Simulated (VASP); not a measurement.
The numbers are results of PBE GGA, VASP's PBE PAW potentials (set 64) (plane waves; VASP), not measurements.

VASP input:

### KPOINTS
```
Regular mesh
0
G
 8 8 6
0 0 0
```

**POSCAR**
```
PtTe2
1.0
  2.0150000000  -3.4900820000   0.0000000000
  2.0150000000   3.4900820000   0.0000000000
  0.0000000000   0.0000000000   5.2200000000
Te Pt
2 1
Cartesian
  2.0150000000   1.1633629934   1.3258800000
  2.0150000000  -1.1633629934   3.8941200000
  0.0000000000   0.0000000000   0.0000000000
```

### INCAR
```
ALGO=Normal
EDIFF=1E-6
ENCUT=400
GGA=PE
ISIF=2
ISMEAR=1
LASPH=.TRUE.
LCHARG=.FALSE.
LMAXMIX=6
LREAL=.FALSE.
LWAVE=.FALSE.
NELM=100
PREC=Accurate
SIGMA=0.1
SYSTEM=PtTe2
```

POTCAR, in this order: Te Pt (PBE.64 set). Program: vasp_std.

The resulting files:

### OSZICAR
```
       N       E                     dE             d eps       ncg     rms          rms(c)
DAV:   1     0.948343061753E+02    0.94834E+02   -0.81188E+03  1524   0.100E+03
DAV:   2    -0.102693189284E+02   -0.10510E+03   -0.10273E+03  1914   0.198E+02
DAV:   3    -0.138555788066E+02   -0.35863E+01   -0.35568E+01  1864   0.397E+01
DAV:   4    -0.139019908223E+02   -0.46412E-01   -0.46409E-01  2149   0.482E+00
DAV:   5    -0.139023473604E+02   -0.35654E-03   -0.35654E-03  1885   0.340E-01    0.137E+01
DAV:   6    -0.136334846546E+02    0.26886E+00   -0.24848E+00  1528   0.146E+01    0.917E+00
DAV:   7    -0.135321973734E+02    0.10129E+00   -0.59973E-01  1528   0.786E+00    0.392E+00
DAV:   8    -0.135082058148E+02    0.23992E-01   -0.65150E-02  1654   0.228E+00    0.879E-01
DAV:   9    -0.135063072435E+02    0.18986E-02   -0.10257E-02  1682   0.946E-01    0.340E-01
DAV:  10    -0.135064450430E+02   -0.13780E-03   -0.12329E-03  1809   0.260E-01    0.902E-02
DAV:  11    -0.135064325388E+02    0.12504E-04   -0.13972E-04  1773   0.103E-01    0.586E-02
DAV:  12    -0.135064328676E+02   -0.32882E-06   -0.87879E-06  1738   0.222E-02
   1 F= -.13506433E+02 E0= -.13506356E+02  d E =-.230660E-03
```

**OUTCAR**
```
------------------------ aborting loop because EDIFF is reached ----------------------------------------
  FORCE on cell =-STRESS in cart. coord.  units (eV):
  Direction    XX          YY          ZZ          XY          YZ          ZX
  --------------------------------------------------------------------------------------
  Total        2.7640415      2.7640409      2.1515573      0.0000000      0.0000000      0.0000000
  in kB       60.3175876     60.3175745     46.9518076      0.0000000      0.0000000      0.0000000
  external PRESSURE =      55.8623233 kB  Pullay stress =       0.0000000 kB
  volume of cell :       73.42
      direct lattice vectors                 reciprocal lattice vectors
     2.015000000 -3.490082000  0.000000000     0.248138958 -0.143263110  0.000000000
     2.015000000  3.490082000  0.000000000     0.248138958  0.143263110  0.000000000
     0.000000000  0.000000000  5.220000000     0.000000000  0.000000000  0.191570881
  FREE ENERGIE OF THE ION-ELECTRON SYSTEM (eV)
  ---------------------------------------------------
  free  energy   TOTEN  =       -13.5064328676 eV

  energy  without entropy=      -13.5062022073  energy(sigma->0) =      -13.50635598
```
(Selected blocks of OUTCAR.)

The compound is PtTe2 in the 1T layered structure. The cell was not relaxed at this level.
